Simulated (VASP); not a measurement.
All values below come from PBE GGA, VASP's PBE PAW potentials (set 64) (plane waves; VASP 6.6.1).

VASP input:

File POSCAR:
```
InSi62
1.0
 10.9370747000   0.0000000000   0.0000000000
  0.0000000000  10.9370747000   0.0000000000
  0.0000000000   0.0000000000  10.9370747000
Si In
62 1
Cartesian
  5.4389525629   0.0001093707  -0.0002515527
  6.8135459854   1.3455117408   1.3501271863
  8.1978843414   2.7190552041  -0.0251333977
  9.5606110378   4.0812678580   1.3900037607
  8.2300502781  -0.0278676663   2.7462994572
  9.5743370665   1.3911849648   4.1114869954
  0.0028873877   0.0122276495  -0.0068575458
  1.3788807557   1.3867663866   1.3650562933
  2.7608785777   2.7526210863   0.0292019894
  4.0814428512   4.1026717132   1.3940504783
  5.4775713737   5.4903349399   0.0284473313
  6.8166739887   6.8201519785   1.3896975226
  8.2273488206   8.2184132306  -0.0092527652
  9.5677420105   9.5766229151   1.3669046589
  2.7329343519  -0.0038935986   2.7566459298
  4.0825146845   1.3784760840   4.1136962845
  5.4942285385   2.7064447570   2.7431605167
  8.1749274216   5.4485771887   2.7520632955
  9.5495536553   6.8138412864   4.0925221078
  5.4675967616   0.0119432856   5.4867366423
  6.8215847353   1.3918740005   6.8068415586
  8.1952594435   2.7161240681   5.4590439692
  9.5665608064   4.1012936418   6.8304984512
  8.1855473211  -0.0171165219   8.1866300915
  9.5837757620   1.3620595348   9.5750042281
 -0.0003390493   5.4643156392   0.0141853859
  1.3705357677   6.8237502761   1.3955816688
  2.7176443215   8.1809865610   0.0069450424
  4.1009108441   9.5508004818   1.3435321303
  0.0023952194   2.7215379200   2.7102836702
  1.3665656096   4.1093870770   4.0734915979
  2.7342796121   5.4433820782   2.7518664282
  4.1169883439   6.8213113084   4.0772867628
  5.4937473072   8.2038559842   2.7121320358
  6.8122663476   9.5905786225   4.1041919665
 -0.0144369386   0.0045826343   5.4572940372
  1.3847539648   1.3667187287   6.8637690324
  2.7354936274   2.7586146033   5.4534223128
  4.1027045244   4.1017529989   6.8545818897
  6.8098820654   6.8559818352   6.8540569101
  8.1971515574   8.1747961767   5.4846804723
  9.5807461923   9.5952487534   6.8393027963
  2.7625300760  -0.0115714250   8.1930720285
  4.1153477827   1.3792963646   9.5835570205
  5.4923364245   2.7473603534   8.2138087221
  6.8563974441   4.1101745464   9.5580189511
  8.2226677527   5.4531160747   8.2151211711
  9.5721059033   6.8284750923   9.5505270549
  0.0233069062   8.1774429488   2.7526101493
  1.3782135942   9.5676435768   4.1113120022
 -0.0131354267   5.4903786882   5.4491131053
  1.3719466504   6.8334733355   6.8461384680
  2.7328249811   8.2301487117   5.4898755827
  4.1254755139   9.5412742897   6.8149131197
 -0.0013999456   2.7484540609   8.1941219877
  1.3710279361   4.0739400179   9.5784275325
  2.7452166868   5.4622375950   8.1808553161
  4.0963610211   6.8500758149   9.5750370393
  5.4917020742   8.2075636525   8.1833489691
  6.8412167844   9.5429914104   9.5846507280
 -0.0180571103   8.2272503870   8.2012092121
  1.3636125994   9.5479568424   9.5885333895
  6.8440166755   4.0990843527   4.0743993751
```

File KPOINTS:
```
Automatic mesh
0
Gamma
  1 1 1
```

**INCAR**
```
LMAXMIX = 4
ISMEAR = 0   ! Gaussian
LWAVE = .FALSE.
LCHARG = .FALSE.
PREC = Normal
SIGMA = 0.05
MAGMOM = 63*0.0159
EDIFF = 1E-5
ENCUT = 400
ISYM = 0
ALGO = Fast
ISPIN = 2   ! spin-polarised
NELM = 100   ! most electronic steps
SYSTEM = InSi62
LASPH = .TRUE.   ! aspherical one-centre terms
NELMIN = 4
LREAL = Auto   ! projection in real space or not
ISIF = 2   ! forces and stress, cell fixed
IBRION = 2   ! conjugate gradients
EDIFFG = -0.03   ! ionic stop
NSW = 60   ! most ionic steps
GGA = PE   ! PBE
NUPDOWN = 1
```

POTCAR, in this order: Si In (PBE.64 set). Program: vasp_gam.

Output of the run:

OSZICAR:
```
...
  20 F= -.33010610E+03 E0= -.33009193E+03  d E =-.222610E-01  mag=     1.0000
       N       E                     dE             d eps       ncg     rms          rms(c)
DAV:   1    -0.330113387055E+03   -0.72904E-02   -0.18384E-01   660   0.791E-01    0.202E-01
RMM:   2    -0.330114066357E+03   -0.67930E-03   -0.86419E-03   632   0.206E-01    0.804E-02
RMM:   3    -0.330114166269E+03   -0.99912E-04   -0.15966E-03   648   0.957E-02    0.391E-02
RMM:   4    -0.330114178615E+03   -0.12345E-04   -0.28252E-04   653   0.429E-02    0.212E-02
RMM:   5    -0.330114183794E+03   -0.51792E-05   -0.61177E-05   546   0.192E-02
  21 F= -.33011418E+03 E0= -.33010003E+03  d E =-.808519E-02  mag=     1.0000
       N       E                     dE             d eps       ncg     rms          rms(c)
DAV:   1    -0.330115798781E+03   -0.16202E-02   -0.60679E-02   704   0.454E-01    0.115E-01
RMM:   2    -0.330116027720E+03   -0.22894E-03   -0.28804E-03   632   0.119E-01    0.461E-02
RMM:   3    -0.330116063113E+03   -0.35393E-04   -0.53709E-04   648   0.556E-02    0.233E-02
RMM:   4    -0.330116067355E+03   -0.42422E-05   -0.95649E-05   641   0.250E-02
  22 F= -.33011607E+03 E0= -.33010193E+03  d E =-.996875E-02  mag=     1.0000
       N       E                     dE             d eps       ncg     rms          rms(c)
DAV:   1    -0.330116202975E+03   -0.13986E-03   -0.81369E-03   736   0.166E-01    0.412E-02
RMM:   2    -0.330116234582E+03   -0.31608E-04   -0.39202E-04   632   0.444E-02    0.173E-02
RMM:   3    -0.330116240099E+03   -0.55161E-05   -0.75560E-05   594   0.208E-02    0.102E-02
RMM:   4    -0.330116240725E+03   -0.62635E-06   -0.12578E-05   377   0.919E-03
  23 F= -.33011624E+03 E0= -.33010210E+03  d E =-.101421E-01  mag=     1.0000
       N       E                     dE             d eps       ncg     rms          rms(c)
DAV:   1    -0.330121571258E+03   -0.53312E-02   -0.17460E-01   672   0.748E-01    0.190E-01
RMM:   2    -0.330122114333E+03   -0.54308E-03   -0.76000E-03   632   0.189E-01    0.746E-02
RMM:   3    -0.330122200068E+03   -0.85734E-04   -0.14051E-03   643   0.877E-02    0.366E-02
RMM:   4    -0.330122213274E+03   -0.13206E-04   -0.26924E-04   661   0.398E-02    0.221E-02
RMM:   5    -0.330122217780E+03   -0.45063E-05   -0.54639E-05   523   0.178E-02
  24 F= -.33012222E+03 E0= -.33010806E+03  d E =-.597706E-02  mag=     1.0000
       N       E                     dE             d eps       ncg     rms          rms(c)
DAV:   1    -0.330123448519E+03   -0.12352E-02   -0.46768E-02   672   0.387E-01    0.968E-02
RMM:   2    -0.330123598978E+03   -0.15046E-03   -0.20647E-03   632   0.990E-02    0.384E-02
RMM:   3    -0.330123623363E+03   -0.24385E-04   -0.38639E-04   644   0.461E-02    0.197E-02
RMM:   4    -0.330123626865E+03   -0.35025E-05   -0.73854E-05   610   0.211E-02
  25 F= -.33012363E+03 E0= -.33010946E+03  d E =-.738614E-02  mag=     1.0000
       N       E                     dE             d eps       ncg     rms          rms(c)
DAV:   1    -0.330121814697E+03    0.18087E-02   -0.18629E-01   672   0.772E-01    0.195E-01
RMM:   2    -0.330122402916E+03   -0.58822E-03   -0.81553E-03   632   0.196E-01    0.768E-02
RMM:   3    -0.330122498267E+03   -0.95351E-04   -0.15185E-03   644   0.912E-02    0.393E-02
RMM:   4    -0.330122512051E+03   -0.13784E-04   -0.28629E-04   659   0.413E-02    0.244E-02
RMM:   5    -0.330122517048E+03   -0.49967E-05   -0.61490E-05   535   0.186E-02
  26 F= -.33012252E+03 E0= -.33010833E+03  d E =-.627632E-02  mag=     1.0000
       N       E                     dE             d eps       ncg     rms          rms(c)
DAV:   1    -0.330123546919E+03   -0.10349E-02   -0.86477E-02   672   0.527E-01    0.134E-01
RMM:   2    -0.330123810286E+03   -0.26337E-03   -0.37286E-03   632   0.132E-01    0.525E-02
RMM:   3    -0.330123849817E+03   -0.39532E-04   -0.67272E-04   641   0.609E-02    0.244E-02
RMM:   4    -0.330123856581E+03   -0.67638E-05   -0.12921E-04   656   0.274E-02    0.162E-02
RMM:   5    -0.330123858357E+03   -0.17755E-05   -0.24579E-05   398   0.122E-02
  27 F= -.33012386E+03 E0= -.33010969E+03  d E =-.761763E-02  mag=     1.0000
       N       E                     dE             d eps       ncg     rms          rms(c)
DAV:   1    -0.330127138727E+03   -0.32821E-02   -0.15618E-01   656   0.685E-01    0.182E-01
RMM:   2    -0.330127536387E+03   -0.39766E-03   -0.63320E-03   632   0.165E-01    0.692E-02
RMM:   3    -0.330127606387E+03   -0.70001E-04   -0.12236E-03   647   0.770E-02    0.330E-02
RMM:   4    -0.330127614729E+03   -0.83417E-05   -0.21762E-04   656   0.348E-02    0.212E-02
RMM:   5    -0.330127618554E+03   -0.38244E-05   -0.50495E-05   476   0.160E-02
  28 F= -.33012762E+03 E0= -.33011348E+03  d E =-.376020E-02  mag=     1.0000
       N       E                     dE             d eps       ncg     rms          rms(c)
DAV:   1    -0.330127873149E+03   -0.25842E-03   -0.19602E-02   688   0.242E-01    0.633E-02
RMM:   2    -0.330127926230E+03   -0.53081E-04   -0.80970E-04   632   0.596E-02    0.250E-02
RMM:   3    -0.330127935954E+03   -0.97242E-05   -0.16038E-04   647   0.281E-02    0.128E-02
RMM:   4    -0.330127937129E+03   -0.11745E-05   -0.29508E-05   416   0.130E-02
  29 F= -.33012794E+03 E0= -.33011381E+03  d E =-.407877E-02  mag=     1.0000
       N       E                     dE             d eps       ncg     rms          rms(c)
DAV:   1    -0.330129428709E+03   -0.14928E-02   -0.42249E-02   680   0.388E-01    0.117E-01
RMM:   2    -0.330129630900E+03   -0.20219E-03   -0.25761E-03   632   0.112E-01    0.419E-02
RMM:   3    -0.330129656274E+03   -0.25375E-04   -0.42531E-04   638   0.514E-02    0.189E-02
RMM:   4    -0.330129660305E+03   -0.40307E-05   -0.80483E-05   641   0.229E-02
  30 F= -.33012966E+03 E0= -.33011552E+03  d E =-.172318E-02  mag=     1.0000
       N       E                     dE             d eps       ncg     rms          rms(c)
DAV:   1    -0.330129828189E+03   -0.17191E-03   -0.10106E-02   736   0.189E-01    0.558E-02
RMM:   2    -0.330129877451E+03   -0.49262E-04   -0.61691E-04   632   0.557E-02    0.207E-02
RMM:   3    -0.330129884353E+03   -0.69021E-05   -0.10585E-04   639   0.257E-02    0.109E-02
RMM:   4    -0.330129885420E+03   -0.10666E-05   -0.19368E-05   388   0.115E-02
  31 F= -.33012989E+03 E0= -.33011575E+03  d E =-.194829E-02  mag=     1.0000
       N       E                     dE             d eps       ncg     rms          rms(c)
DAV:   1    -0.330130603817E+03   -0.71946E-03   -0.28787E-02   672   0.312E-01    0.100E-01
RMM:   2    -0.330130723019E+03   -0.11920E-03   -0.16981E-03   632   0.889E-02    0.356E-02
RMM:   3    -0.330130742599E+03   -0.19579E-04   -0.28453E-04   642   0.405E-02    0.163E-02
RMM:   4    -0.330130744759E+03   -0.21609E-05   -0.50485E-05   529   0.181E-02
  32 F= -.33013074E+03 E0= -.33011661E+03  d E =-.859339E-03  mag=     1.0000
       N       E                     dE             d eps       ncg     rms          rms(c)
DAV:   1    -0.330130756016E+03   -0.13417E-04   -0.22088E-04   736   0.271E-02    0.807E-03
RMM:   2    -0.330130756823E+03   -0.80733E-06   -0.13064E-05   354   0.800E-03    0.410E-03
RMM:   3    -0.330130757039E+03   -0.21627E-06   -0.20740E-06   343   0.347E-03    0.290E-03
RMM:   4    -0.330130757070E+03   -0.30872E-07   -0.28928E-07   158   0.164E-03
  33 F= -.33013076E+03 E0= -.33011662E+03  d E =-.871650E-03  mag=     1.0000
       N       E                     dE             d eps       ncg     rms          rms(c)
DAV:   1    -0.330130963140E+03   -0.20610E-03   -0.71444E-03   680   0.156E-01    0.462E-02
RMM:   2    -0.330130995361E+03   -0.32220E-04   -0.42127E-04   632   0.447E-02    0.168E-02
RMM:   3    -0.330130998672E+03   -0.33112E-05   -0.70757E-05   625   0.205E-02    0.718E-03
RMM:   4    -0.330130999283E+03   -0.61125E-06   -0.12901E-05   382   0.915E-03
  34 F= -.33013100E+03 E0= -.33011686E+03  d E =-.242213E-03  mag=     1.0000
```

### OUTCAR
```
------------------------ aborting loop because EDIFF is reached ----------------------------------------
  FORCE on cell =-STRESS in cart. coord.  units (eV):
  Direction    XX          YY          ZZ          XY          YZ          ZX
  --------------------------------------------------------------------------------------
  Total        0.4715120      0.4684136      0.4547942      4.9171618     -4.9637468      4.9688400
  in kB        0.5774306      0.5736362      0.5569574      6.0217337     -6.0787834      6.0850207
  external PRESSURE =       0.5693414 kB  Pullay stress =       0.0000000 kB
  volume of cell :     1308.29
      direct lattice vectors                 reciprocal lattice vectors
    10.937074700  0.000000000  0.000000000     0.091432127  0.000000000  0.000000000
     0.000000000 10.937074700  0.000000000     0.000000000  0.091432127  0.000000000
     0.000000000  0.000000000 10.937074700     0.000000000  0.000000000  0.091432127
 POSITION                                       TOTAL-FORCE (eV/Angst)
 -----------------------------------------------------------------------------------
      5.48166     10.93378      0.00039        -0.001441      0.000684     -0.001478
      6.81758      1.41557      1.42080        -0.002435      0.000010      0.000374
      8.19430      2.74046      0.02073         0.000606      0.000939     -0.001358
      9.51929      4.11783      1.42019         0.003540      0.003030     -0.004535
      8.19544      0.01714      2.74529         0.002700      0.002518     -0.000976
      9.51975      1.41721      4.12229         0.004913     -0.000482      0.004912
      0.00845     10.92853     10.93078         0.003345     -0.003842     -0.001055
      1.35004      1.36717      1.37160        -0.002395      0.002821      0.001855
      2.72802      2.70434     10.91939         0.001686     -0.001013      0.003532
      4.08778      4.08944      1.33965        -0.000431      0.000533     -0.000086
      5.48126      5.45630     10.92751        -0.001234     -0.001330     -0.003707
      6.84792      6.84962      1.33997         0.001134     -0.004317      0.001880
      8.23232      8.20866     10.91906         0.002081     -0.000087     -0.001130
      9.56917      9.58711      1.37129        -0.000196      0.001574      0.000018
      2.72796     10.91512      2.70870         0.001314      0.001470     -0.001087
      4.08680      1.33698      4.09269         0.004802     -0.001220      0.001999
      5.40789      2.78332      2.78688         0.001004      0.000946      0.001491
      8.15322      5.52831      2.78749        -0.001090      0.004443     -0.001862
      9.59980      6.85030      4.09279        -0.000062     -0.006446     -0.000290
      5.47980     10.92413      5.45950         0.001550     -0.000583     -0.002407
      6.84695      1.33599      6.85276        -0.001505      0.002719     -0.002557
      8.15202      2.78368      5.53181        -0.001690     -0.002004     -0.002325
      9.59975      4.08929      6.85213         0.000414      0.003067      0.000497
      8.23220     10.91576      8.21185        -0.002343      0.000381     -0.001171
      9.56903      1.36846      9.58945        -0.001485      0.000364      0.003061
      0.00174      5.45474      0.00009        -0.000743      0.000463      0.004674
      1.37201      6.83839      1.34136        -0.000973      0.006158     -0.002454
      2.75875      8.17676     10.89917        -0.000949     -0.000515     -0.003804
      4.09716      9.56299      1.34079        -0.003865      0.005926     -0.003285
     10.91990      2.74184      2.74511        -0.002368     -0.002889     -0.002632
      1.37703      4.09155      4.09482        -0.002058      0.001304      0.000226
      2.72974      5.45344      2.70108        -0.001808      0.000737     -0.004157
      4.17969      6.75764      4.02314         0.002519     -0.003272     -0.006717
      5.48372      8.20760      2.70078        -0.001088      0.000999     -0.001274
      6.84529      9.56072      4.09459        -0.001028     -0.003005      0.000775
      0.00309     10.93530      5.45802        -0.002414     -0.001173      0.004718
      1.37384      1.33803      6.84345        -0.003318     -0.003591      0.003796
      2.73017      2.69823      5.45724        -0.002998     -0.001661      0.001969
      4.17995      4.02057      6.76081         0.000209     -0.001720     -0.001929
      6.91711      6.75683      6.76022        -0.000045      0.001933     -0.001576
      8.23903      8.20779      5.45681         0.000474     -0.001371      0.003142
      9.60009      9.56396      6.84229         0.001749      0.001818      0.006248
      2.75948     10.89482      8.18154         0.001754     -0.004680      0.000642
      4.09784      1.33778      9.56697        -0.003187     -0.003927      0.003016
      5.48350      2.69824      8.21039        -0.000210     -0.006000      0.000235
      6.84565      4.09134      9.56333         0.001527     -0.000917      0.000646
      8.23896      5.45337      8.21031         0.005710      0.001643      0.001038
      9.59958      6.83961      9.56636         0.000337      0.001827      0.003400
      0.02088      8.20937      2.70866         0.003807     -0.002918     -0.000960
      1.38829      9.54860      4.09556         0.000874     -0.001587     -0.000440
      0.01211      5.45665      5.45934         0.004978     -0.002246     -0.001103
      1.41123      6.80321      6.80809        -0.002717      0.003989     -0.002897
      2.80937      8.12672      5.42840        -0.002956      0.001515      0.003659
      4.13233      9.52558      6.80784         0.000906      0.000434      0.000863
      0.02138      2.70622      8.21203        -0.002266     -0.001378     -0.002552
      1.38872      4.09143      9.55255        -0.001662      0.002177     -0.000462
      2.81015      5.42501      8.13111        -0.002069     -0.002975      0.004003
      4.13286      6.80394      9.52989         0.000420      0.002562      0.002143
      5.51200      8.12659      8.13029         0.000047      0.001650      0.004410
      6.84572      9.54794      9.55163        -0.000184      0.002704      0.000963
      0.04271      8.17745      8.18055         0.001109      0.001136      0.003850
      1.37958      9.55707      9.56085         0.004451     -0.002239     -0.003021
      6.17633      4.76084      4.76278        -0.004749      0.004912     -0.008752
 -----------------------------------------------------------------------------------
    total drift:                               -0.055117      0.031001     -0.012856
  FREE ENERGIE OF THE ION-ELECTRON SYSTEM (eV)
  ---------------------------------------------------
  free  energy   TOTEN  =      -330.1309992830 eV

  energy  without entropy=     -330.1027274879  energy(sigma->0) =     -330.11686339

 reached required accuracy - stopping structural energy minimisation
```
(Selected blocks of OUTCAR.)

CONTCAR:
```
InSi62
   1.00000000000000
    10.9370747000000001    0.0000000000000000    0.0000000000000000
     0.0000000000000000   10.9370747000000001    0.0000000000000000
     0.0000000000000000    0.0000000000000000   10.9370747000000001
  Si              In
    62     1
Direct
     0.5012000841266574    0.9996989887570523    0.0000360262904069
     0.6233457676527275    0.1294284464108463    0.1299071376790541
     0.7492220251300190    0.2505659048808833    0.0018958397625402
     0.8703685618420623    0.3765015070669679    0.1298508863511134
     0.7493265934870881    0.0015670628115367    0.2510077732760760
     0.8704105998751070    0.1295786758382135    0.3769100343602011
     0.0007724613676588    0.9992184610999506    0.9994247486634585
     0.1234374011961790    0.1250030639899891    0.1254086297025087
     0.2494289147071384    0.2472631106740220    0.9983833120670303
     0.3737547204171280    0.3739060263553309    0.1224870604763779
     0.5011633721792514    0.4988815207420208    0.9991252649494208
     0.6261199353671159    0.6262748735435970    0.1225164509919061
     0.7526981799107016    0.7505353414819268    0.9983529636861507
     0.8749297620788348    0.8765695087784898    0.1253799811032554
     0.2494235510092702    0.9979922122446344    0.2476623598401562
     0.3736644808880487    0.1222428240002554    0.3742033278998457
     0.4944547038761172    0.2544853143898059    0.2548105831199326
     0.7454658641095614    0.5054647106879296    0.2548663884914812
     0.8777304020700842    0.6263375174557604    0.3742128398916916
     0.5010294269924030    0.9988161186296591    0.4991734428123305
     0.6260316086424045    0.1221527358806535    0.6265627586933090
     0.7453562189529319    0.2545175903424483    0.5057851882240867
     0.8777258608992723    0.3738923327818960    0.6265043968775749
     0.7526871176645443    0.9980507183757378    0.7508268209929720
     0.8749164456263613    0.1251207854065763    0.8767836006161249
     0.0001594341565859    0.4987381211578606    0.0000086519574334
     0.1254454078227147    0.6252484639558474    0.1226431292521992
     0.2522385637497939    0.7476184505388452    0.9965340208296297
     0.3746123014924964    0.8743642502476097    0.1225910054344499
     0.9984295822244842    0.2506921837886394    0.2509911393849771
     0.1259045109170208    0.3740986965017908    0.3743977775891029
     0.2495855314646800    0.4986194666477708    0.2469652246999177
     0.3821583152915367    0.6178657967511862    0.3678445794200323
     0.5013877646031291    0.7504379417810252    0.2469383300687835
     0.6258791043237251    0.8741567804933310    0.3743771798382022
     0.0002824571051284    0.9998376787819654    0.4990379615494969
     0.1256129568304166    0.1223393649828500    0.6257107374567544
     0.2496250962517659    0.2467044974925776    0.4989672492578446
     0.3821821526082674    0.3676096396897772    0.6181554748685532
     0.6324461339003435    0.6177909273179230    0.6181014437994585
     0.7533120543942996    0.7504554001388360    0.4989281898502912
     0.8777570358960486    0.8744533233259395    0.6256055445893408
     0.2523047355699232    0.9961364340839867    0.7480558674435787
     0.3746742682074150    0.1223161976329059    0.8747280742791173
     0.5013683819443778    0.2467059921907045    0.7506930959903996
     0.6259124911228762    0.3740794874362161    0.8743956555698088
     0.7533059482469782    0.4986133652726949    0.7506863820085795
     0.8777101178983315    0.6253600413352681    0.8746726232030688
     0.0019093686496800    0.7506000600619862    0.2476582557940546
     0.1269341477795722    0.8730488254436943    0.3744653607296223
     0.0011070978748266    0.4989132520935122    0.4991588678664739
     0.1290321185725330    0.6220316990672673    0.6224784259981868
     0.2568662246401809    0.7430434455170567    0.4963304451682415
     0.3778277669643487    0.8709442069749616    0.6224553996686122
     0.0019552698213766    0.2474354792695894    0.7508432011308185
     0.1269732857511030    0.3740878079081368    0.8734095912297886
     0.2569381003481362    0.4960197604432641    0.7434447333564125
     0.3778758260732996    0.6220988200732740    0.8713383339612071
     0.5039738928062879    0.7430311751697708    0.7433694980696957
     0.6259188508337385    0.8729880279304210    0.8733258578748260
     0.0039048877540567    0.7476813893485061    0.7479648543939369
     0.1261379514679727    0.8738231422085693    0.8741687924197953
     0.5647148045718727    0.4352940543182526    0.4354712271782932
```

The supercell is sampled at Γ alone, which is coarse: total energies, pressure and levels can be off, energies of defects by several tenths of an eV.

The cell is a supercell with a defect, built from Si (diamond): In into a Si vacancy.
